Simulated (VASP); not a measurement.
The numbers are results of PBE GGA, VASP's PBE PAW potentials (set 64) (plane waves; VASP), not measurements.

VASP ran on this input.

INCAR:
```
LREAL = Auto   # projection in real space or not
ALGO = Normal   # blocked Davidson
PREC = Accurate
LASPH = .TRUE.
ENCUT = 400
LWAVE = .TRUE.
ISMEAR = 0   # Gaussian
LCHARG = .FALSE.
LMAXMIX = 4   # l cut-off of mixed one-centre charges
GGA = PE
EDIFF = 1E-6   # SCF stop (eV)
NELM = 100
SYSTEM = Zn8S6Se2
SIGMA = 0.05
```

File KPOINTS:
```
Automatic mesh
0
gamma
  4 4 4
0 0 0
```

File POSCAR:
```
Zn8S6Se2
1
   -0.0005940539     5.5161063318     5.5162585828
    5.5156645290    -0.0000000000     5.5156645290
    5.5162585828     5.5161063318    -0.0005940539
Zn S Se
8 6 2
Direct
  0.0003967651   0.9996032349   0.0003967651
  0.0105832971   0.9966961920   0.4960243189
  0.0003967651   0.4996032349   0.0003967651
  0.0105832971   0.4966961920   0.4960243189
  0.4960243189   0.9966961920   0.0105832971
  0.4928390649   0.0071609351   0.4928390649
  0.4960243189   0.4966961920   0.0105832971
  0.4928390649   0.5071609351   0.4928390649
  0.1247042942   0.1252957058   0.1247042942
  0.1242289373   0.1250551115   0.6256608396
  0.1247042942   0.6252957058   0.1247042942
  0.1242289373   0.6250551115   0.6256608396
  0.6256608396   0.1250551115   0.1242289373
  0.6256608396   0.6250551115   0.1242289373
  0.6255624828   0.1244375172   0.6255624828
  0.6255624828   0.6244375172   0.6255624828
```

POTCAR, in this order: Zn S Se (PBE.64 set). Program: vasp_std.

### Question
What will the output report for the number of irreducible k-points (NKPTS), largest plane-wave count, number of space-group operations, FFT grid (NGX, NGY, NGZ)?

### Answer

The number of irreducible k-points (NKPTS) is 18. The largest plane-wave count is 6116. The number of space-group operations comes out as 4 and the FFT grid (NGX, NGY, NGZ) is 54 × 54 × 54.
